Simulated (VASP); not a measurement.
# SnCl2 (I4/mmm) in VASP: further runs, part 2 of 2

VASP 6.6.1. The steps go on from the part before.

### Step 3. Single point, PBE (epitaxial xy strain +3.8%)

Input file INCAR:

```
SYSTEM = SnCl2
PREC = Accurate
ENCUT = 520
EDIFF = 1E-6
ISMEAR = -1
SIGMA = 0.02
LREAL = .False.
LASPH = .True.
NELM = 100
ALGO = Normal
ISIF = 2
LWAVE = .False.
LCHARG = .False.
GGA = PE
NBANDS = 21
```

Input file KPOINTS:

```
regular mesh
0
Gamma
  6 6 6
  0 0 0
```

Input file POSCAR:

```
SnCl2
1.0
    0.0000000000      3.5871161203      3.3838467268
    3.5871161203      0.0000000000      3.3838467268
    3.5871161203      3.5871161203      0.0000000000
Sn Cl
1 2
Direct
    0.0000000000      0.0000000000      0.0000000000
    0.2500000000      0.2500000000      0.2500000000
    0.7500000000      0.7500000000      0.7500000000
```

Potentials or basis: VASP PAW PBE potentials, release 64 (Sn_d, Cl).

Command:

```sh
> cat potpaw_PBE.64/Sn_d/POTCAR potpaw_PBE.64/Cl/POTCAR > POTCAR
> mpirun -np 1 vasp_std > vasp.out
```

OUTCAR:

```text
SYSTEM = SnCl2
   PREC = Accurate
   ENCUT = 520
   EDIFF = 1E-6
   ISMEAR = -1
   LREAL = .False.
   LASPH = .True.
   NELM = 100
   ISIF = 2
   GGA = PE

 ion  position               nearest neighbor table
   1  0.000  0.000  0.000-   3 3.05   3 3.05   3 3.05   2 3.05   3 3.05   2 3.05   2 3.05   2 3.05

   2  0.250  0.250  0.250-   1 3.05   1 3.05   1 3.05   1 3.05
   3  0.750  0.750  0.750-   1 3.05   1 3.05   1 3.05   1 3.05

  LATTYP: Found a body centered tetragonal cell.
 ALAT       =     5.0729482671
 C/A-ratio  =     1.3340749988

  Lattice vectors:

 A1 = (   0.0000000000,  -3.5871161203,  -3.3838467268)
 A2 = (   0.0000000000,   3.5871161203,  -3.3838467268)
 A3 = (   3.5871161203,   0.0000000000,   3.3838467268)

Analysis of symmetry for initial positions (statically):
=====================================================================
 Subroutine PRICEL returns:
 Original cell was already a primitive cell.

 Routine SETGRP: Setting up the symmetry group for a
 body centered tetragonal supercell.

 Subroutine GETGRP returns: Found 16 space group operations
 (whereof 16 operations were pure point group operations)
 out of a pool of 16 trial point group operations.

The static configuration has the point symmetry D_4h.

Analysis of symmetry for dynamics (positions and initial velocities):
=====================================================================
 Subroutine PRICEL returns:
 Original cell was already a primitive cell.

 Routine SETGRP: Setting up the symmetry group for a
 body centered tetragonal supercell.

 Subroutine GETGRP returns: Found 16 space group operations
 (whereof 16 operations were pure point group operations)
 out of a pool of 16 trial point group operations.

The dynamic configuration has the point symmetry D_4h.

 Subroutine INISYM returns: Found 16 space group operations
 (whereof 16 operations are pure point group operations),
 and found     1 'primitive' translations
[... 108 lines left out ...]
   NELECT =      28.0000    total number of electrons
   NUPDOWN=      -1.0000    fix difference up-down
   EMIN   =  10.00;   EMAX   =-10.00  energy-range for DOS
   EFERMI =   0.00;   METHOD = LEGACY
   ISMEAR =    -1;   SIGMA  =   0.02  broadening in eV -4-tet -1-fermi 0-gaus
   EFERMI_NEDOS =   21; number of points for ismear=-14 and -15
   IALGO  =     38    algorithm
   IMIX   =      4    mixing-type and parameters
     AMIX     =   0.40;   BMIX     =  1.00
     AMIX_MAG =   1.60;   BMIX_MAG =  1.00
  volume/ion in A,a.u.               =      29.03       195.89
  Fermi-wavevector in a.u.,A,eV,Ry     =   1.121546  2.119414 17.114290  1.257865
  Thomas-Fermi vector in A             =   2.258200
   LORBIT       =      0    0 simple, 1 ext, 2 COOP (PROOUT), +10 PAW based schemes
   GGA     = PE    functional components
[... 5 lines left out ...]
 non-spin polarized calculation
  energy-cutoff  :      520.00
  volume of cell :       87.08
 maximum number of plane-waves:      2384
 NGX is ok and might be reduce to    40
   NGX = 19   NGY = 19   NGZ = 19

 number of electron      28.0000003 magnetization

 Free energy of the ion-electron system (eV)
  ---------------------------------------------------
  ext. energy  EPLUGINS =         0.00000000
  ---------------------------------------------------
  free energy    TOTEN  =       -10.36630087 eV

  energy without entropy =      -10.36630087  energy(sigma->0) =      -10.36630087

 E-fermi :   2.2348     XC(G=0):  -8.4092

 val. band max:        1.8354740864   @ k =   0.5000  -0.0000   0.0000
 cond. band min:       4.4970463494   @ k =   0.3333   0.3333   0.0000
 fundamental gap:      2.6615722630
 Fermi energy:         2.2347620981

 k-point     1 :       0.0000    0.0000    0.0000
  band No.  band energies     occupation
      1     -18.7326      2.00000
      2     -18.7271      2.00000
      3     -18.7271      2.00000
      4     -18.7223      2.00000
      5     -18.7177      2.00000
      6     -12.2319      2.00000
[... 565 lines left out ...]
     20      11.7887      0.00000
     21      12.6839      0.00000

 [... further k-points ...]

------------------------ aborting loop because EDIFF is reached ----------------------------------------

  FORCE on cell =-STRESS in cart. coord.  units (eV):
  Direction    XX          YY          ZZ          XY          YZ          ZX
  --------------------------------------------------------------------------------------
  -------------------------------------------------------------------------------------
  Total       -1.0996543     -1.0996543      0.3876651      0.0000000      0.0000000     -0.0000000
  in kB      -20.2318324    -20.2318324      7.1324016      0.0000000      0.0000000     -0.0000000
  external PRESSURE =     -11.1104211 kB  Pullay stress =       0.0000000 kB

 VOLUME and BASIS-vectors are now :
 -----------------------------------------------------------------------------
  energy-cutoff  :      520.00
  volume of cell :       87.08
      direct lattice vectors                 reciprocal lattice vectors
     0.000000000  3.587116120  3.383846727    -0.139387737  0.139387737  0.147760830
     3.587116120  0.000000000  3.383846727     0.139387737 -0.139387737  0.147760830
     3.587116120  3.587116120  0.000000000     0.139387737  0.139387737 -0.147760830

 POSITION                                       TOTAL-FORCE (eV/Angst)
 -----------------------------------------------------------------------------------
      0.00000      0.00000      0.00000         0.000000     -0.000000     -0.000000
      1.79356      1.79356      1.69192        -0.000000     -0.000000      0.000000
      5.38067      5.38067      5.07577         0.000000      0.000000     -0.000000
 -----------------------------------------------------------------------------------
    total drift:                               -0.000000      0.000000      0.000000

  FREE ENERGIE OF THE ION-ELECTRON SYSTEM (eV)
  ---------------------------------------------------
  free  energy   TOTEN  =       -10.3663008713 eV

  energy  without entropy=      -10.3663008713  energy(sigma->0) =      -10.36630087
```

Run time: 47 s. Hardware: 1 thread of AMD EPYC 7R13 (Zen 3), shared host; peak memory 0.22 GiB.

Results:

| Item | Value |
| --- | --- |
| Free energy | -10.3663 eV |
| Pressure | -1.1 GPa |
| Band gap on the k mesh | 2.66 eV (least direct gap 3.15 eV) |

Stress tensor (GPa, compression positive):
```
-2.02  0.00  0.00
 0.00 -2.02  0.00
 0.00  0.00  0.71
```

Levels at points of the mesh, in eV from the valence-band top:
```tsv
k point	band 11	band 12	band 13	band 14	band 15	band 16	band 17	band 18
(0.00, 0.00, 0.00)	-2.22	-1.54	-1.54	-1.00	3.04	3.22	3.22	7.90
(0.50, 0.00, 0.00)	-2.22	-1.82	-1.75	0.00	4.20	4.42	4.47	8.68
(0.50, 0.50, 0.00)	-1.02	-0.86	-0.86	-0.34	2.81	5.34	5.34	7.36
(0.50, 0.00, 0.50)	-0.96	-0.68	-0.66	-0.51	2.97	5.10	5.23	7.19
```

Caveat: the cell differs from its parent crystal (epitaxial xy strain +3.8%); the structure was generated, so it needn't be the stable form of SnCl2; spin-orbit coupling is left out, which moves the levels of the heavy elements.
